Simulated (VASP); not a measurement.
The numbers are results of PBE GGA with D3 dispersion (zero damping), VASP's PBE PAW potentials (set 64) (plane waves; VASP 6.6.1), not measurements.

Input for VASP

**POSCAR**
```
Na2S
1
    0.0000000000     3.2213024103     3.2213024103
    3.2213024103     0.0000000000     3.2213024103
    3.2213024103     3.2213024103     0.0000000000
Na S
2 1
Direct
  0.2500000000   0.2500000000   0.2500000000
  0.7500000000   0.7500000000   0.7500000000
  1.0000000000   0.0000000000   0.0000000000
```

KPOINTS:
```
Automatic mesh
0
Gamma
7 7 7
0 0 0
```

### INCAR
```
SYSTEM = Na2S
PREC = Accurate
ENCUT = 520
EDIFF = 1E-7
NELM = 100
ALGO = Normal
LREAL = .FALSE.
LASPH = .TRUE.
ISMEAR = -5
GGA = PE
IVDW = 11
LWAVE = .FALSE.
LCHARG = .TRUE.
LORBIT = 11
NEDOS = 601
ISIF = 2
LEFG = .TRUE.
```

POTCAR, in this order: Na_pv S (PBE.64 set). Program: vasp_std.

The run wrote:

OUTCAR:
```
 ion  position               nearest neighbor table
   1  0.250  0.250  0.250-   3 2.79   3 2.79   3 2.79   3 2.79
   2  0.750  0.750  0.750-   3 2.79   3 2.79   3 2.79   3 2.79
   3  0.000  0.000  0.000-   2 2.79   2 2.79   2 2.79   1 2.79   2 2.79   1 2.79   1 2.79   1 2.79
  LATTYP: Found a face centered cubic cell.
 ALAT       =     6.4426048206
 Subroutine PRICEL returns:
 Original cell was already a primitive cell.
 Subroutine GETGRP returns: Found 48 space group operations
The static configuration has the point symmetry O_h .
The dynamic configuration has the point symmetry O_h .
 Subroutine INISYM returns: Found 48 space group operations
 Subroutine IBZKPT returns following result:
 Found     20 irreducible k-points:

 Following reciprocal coordinates:
            Coordinates               Weight
  0.000000  0.000000  0.000000      1.000000
  0.142857  0.000000  0.000000      8.000000
  0.285714  0.000000  0.000000      8.000000
  0.428571  0.000000  0.000000      8.000000
  0.142857  0.142857  0.000000      6.000000
  0.285714  0.142857  0.000000     24.000000
  0.428571  0.142857  0.000000     24.000000
 -0.428571  0.142857  0.000000     24.000000
 -0.285714  0.142857  0.000000     24.000000
 -0.142857  0.142857  0.000000     12.000000
  0.285714  0.285714  0.000000      6.000000
  0.428571  0.285714  0.000000     24.000000
 -0.428571  0.285714  0.000000     24.000000
 -0.285714  0.285714  0.000000     12.000000
  0.428571  0.428571  0.000000      6.000000
 -0.428571  0.428571  0.000000     12.000000
  0.428571  0.285714  0.142857     24.000000
 -0.428571  0.285714  0.142857     48.000000
 -0.428571  0.428571  0.142857     24.000000
 -0.285714  0.428571  0.142857     24.000000
   k-points           NKPTS =     20   k-points in BZ     NKDIM =     20   number of bands    NBANDS=     14
   number of dos      NEDOS =    601   number of ions     NIONS =      3
   total plane-waves  NPLWV =  46656
...
```

OSZICAR:
```
       N       E                     dE             d eps       ncg     rms          rms(c)
DAV:   1     0.145313466674E+03    0.14531E+03   -0.10572E+04   560   0.147E+03
DAV:   2     0.111304739299E+01   -0.14420E+03   -0.14203E+03   596   0.374E+02
DAV:   3    -0.105724997295E+02   -0.11686E+02   -0.11638E+02   686   0.103E+02
DAV:   4    -0.107905484831E+02   -0.21805E+00   -0.21785E+00   686   0.151E+01
DAV:   5    -0.107948145908E+02   -0.42661E-02   -0.42660E-02   726   0.210E+00    0.375E+00
DAV:   6    -0.999837282471E+01    0.79644E+00   -0.17296E+00   652   0.678E+00    0.307E+00
DAV:   7    -0.994297568458E+01    0.55397E-01   -0.25017E-01   622   0.258E+00    0.199E+00
DAV:   8    -0.995170973891E+01   -0.87341E-02   -0.16736E-02   596   0.129E+00    0.540E-01
DAV:   9    -0.995172546127E+01   -0.15722E-04   -0.64230E-04   746   0.233E-01    0.366E-01
DAV:  10    -0.995328686944E+01   -0.15614E-02   -0.27124E-03   584   0.355E-01    0.889E-02
DAV:  11    -0.995333773768E+01   -0.50868E-04   -0.11356E-04   662   0.112E-01    0.128E-02
DAV:  12    -0.995335046205E+01   -0.12724E-04   -0.29069E-05   596   0.298E-02    0.121E-02
DAV:  13    -0.995335024235E+01    0.21970E-06   -0.42674E-06   704   0.110E-02    0.294E-03
DAV:  14    -0.995335020896E+01    0.33383E-07   -0.22534E-07   588   0.613E-03
   1 F= -.10577491E+02 E0= -.10577491E+02  d E =0.000000E+00
```

### OUTCAR
```
------------------------ aborting loop because EDIFF is reached ----------------------------------------
 Edisp (eV)   -0.62414
  FORCE on cell =-STRESS in cart. coord.  units (eV):
  Direction    XX          YY          ZZ          XY          YZ          ZX
  --------------------------------------------------------------------------------------
  Total       0.06771     0.06771     0.06771     0.00000     0.00000     0.00000
  in kB       1.62274     1.62274     1.62274     0.00000     0.00000     0.00000
  external pressure =        1.62 kB  Pullay stress =        0.00 kB
  volume of cell :       66.85
      direct lattice vectors                 reciprocal lattice vectors
     0.000000000  3.221302410  3.221302410    -0.155216722  0.155216722  0.155216722
     3.221302410  0.000000000  3.221302410     0.155216722 -0.155216722  0.155216722
     3.221302410  3.221302410  0.000000000     0.155216722  0.155216722 -0.155216722
 POSITION                                       TOTAL-FORCE (eV/Angst)
 -----------------------------------------------------------------------------------
      1.61065      1.61065      1.61065        -0.000000     -0.000000     -0.000000
      4.83195      4.83195      4.83195         0.000000      0.000000      0.000000
      0.00000      0.00000      0.00000         0.000000      0.000000      0.000000
 -----------------------------------------------------------------------------------
    total drift:                                0.000000      0.000000      0.000000
  FREE ENERGIE OF THE ION-ELECTRON SYSTEM (eV)
  ---------------------------------------------------
  free  energy   TOTEN  =       -10.5774912318 eV

  energy  without entropy=      -10.5774912318  energy(sigma->0) =      -10.57749123

 total charge

# of ion       s       p       d       tot
------------------------------------------
    1        0.070   5.992   0.000   6.062
    2        0.070   5.992   0.000   6.062
    3        1.310   2.449   0.000   3.759
--------------------------------------------------
tot          1.450  14.433   0.000  15.883

 Electric field gradients after diagonalization (V/A^2)
 (convention: |V_zz| > |V_xx| > |V_yy|)
----------------------------------------------------------------------
 ion       V_xx      V_yy      V_zz     asymmetry (V_yy - V_xx)/ V_zz
----------------------------------------------------------------------
   1      -0.003    -0.003     0.007       0.000
   2      -0.003    -0.003     0.007       0.000
   3      -0.000    -0.000     0.000       0.000
```
(Selected blocks of OUTCAR.)

File OUTCAR:
```
 val. band max:        0.3872197017   @ k =   0.0000   0.0000   0.0000

 cond. band min:       3.0258891361   @ k =   0.0000   0.0000   0.0000


 Fermi energy:         0.3876390352

 k-point     1 :       0.0000    0.0000    0.0000
  band No.  band energies     occupation
      1     -21.7606      2.00000
      2     -21.7606      2.00000
      3     -21.7606      2.00000
      4     -21.6987      2.00000
      5     -21.6987      2.00000
      6     -21.6987      2.00000
      7      -9.8189      2.00000
      8       0.3872      2.00000
      9       0.3872      2.00000
     10       0.3872      2.00000
     11       3.0259      0.00000
     12       8.2871      0.00000
     13       8.2871      0.00000
     14       8.2871      0.00000

 k-point     2 :       0.1429    0.0000    0.0000
  band No.  band energies     occupation
      1     -21.7587      2.00000
      2     -21.7578      2.00000
      3     -21.7578      2.00000
      4     -21.7035      2.00000
      5     -21.7020      2.00000
      6     -21.7020      2.00000
      7      -9.7687      2.00000
      8      -0.0904      2.00000
      9       0.3608      2.00000
     10       0.3608      2.00000
     11       3.6376      0.00000
     12       8.0164      0.00000
     13       8.3886      0.00000
     14       8.3886      0.00000

 k-point     3 :       0.2857    0.0000    0.0000
  band No.  band energies     occupation
      1     -21.7531      2.00000
      2     -21.7497      2.00000
      3     -21.7497      2.00000
      4     -21.7156      2.00000
      5     -21.7110      2.00000
      6     -21.7110      2.00000
      7      -9.6525      2.00000
      8      -0.8228      2.00000
      9       0.3036      2.00000
     10       0.3036      2.00000
     11       4.6505      0.00000
     12       7.4933      0.00000
     13       8.0502      0.00000
     14       8.0502      0.00000

 k-point     4 :       0.4286    0.0000    0.0000
  band No.  band energies     occupation
...
```

The compound is Na2S in the antifluorite structure. It was relaxed first.
